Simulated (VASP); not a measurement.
A run of VASP 6.6.1:

The input INCAR:

```
PREC = Accurate
ENCUT = 520
EDIFF = 1E-6
ISMEAR = -1
SIGMA = 0.0784
LREAL = F
LASPH = T
NELM = 80
ALGO = Normal
ISIF = 2
LWAVE = F
LCHARG = F
GGA = PE
NBANDS = 34
```

The input KPOINTS:

```
regular mesh
0
Gamma
  7 7 7
```

The input POSCAR:

```
YPb3
1.0
    4.7789420000      0.0000000000      0.0000000000
    0.0000000000      4.7789420000      0.0000000000
    0.0000000000      0.0000000000      4.7789420000
Y Pb
1 3
Direct
    0.0000000000      0.0000000000      0.0000000000
    0.0000000000      0.5000000000      0.5000000000
    0.5000000000      0.0000000000      0.5000000000
    0.5000000000      0.5000000000      0.0000000000
```

Potentials or basis: VASP PAW PBE potentials, release 64 (Y_sv, Pb_d).

Launch:

```sh
$ cat potpaw_PBE.64/Y_sv/POTCAR potpaw_PBE.64/Pb_d/POTCAR > POTCAR
$ mpirun -np 1 vasp_std > vasp.out
```

Hardware: 1 thread of Intel(R) Xeon(R) Platinum 8559C (Emerald Rapids), with other jobs on the host.

Q: Estimate the wall time of this run.

A: Run time: 73 s on 1 thread of Intel(R) Xeon(R) Platinum 8559C (Emerald Rapids), with other jobs on the host, peak memory 0.23 GiB. Counts: scf iterations 15, k points 20.
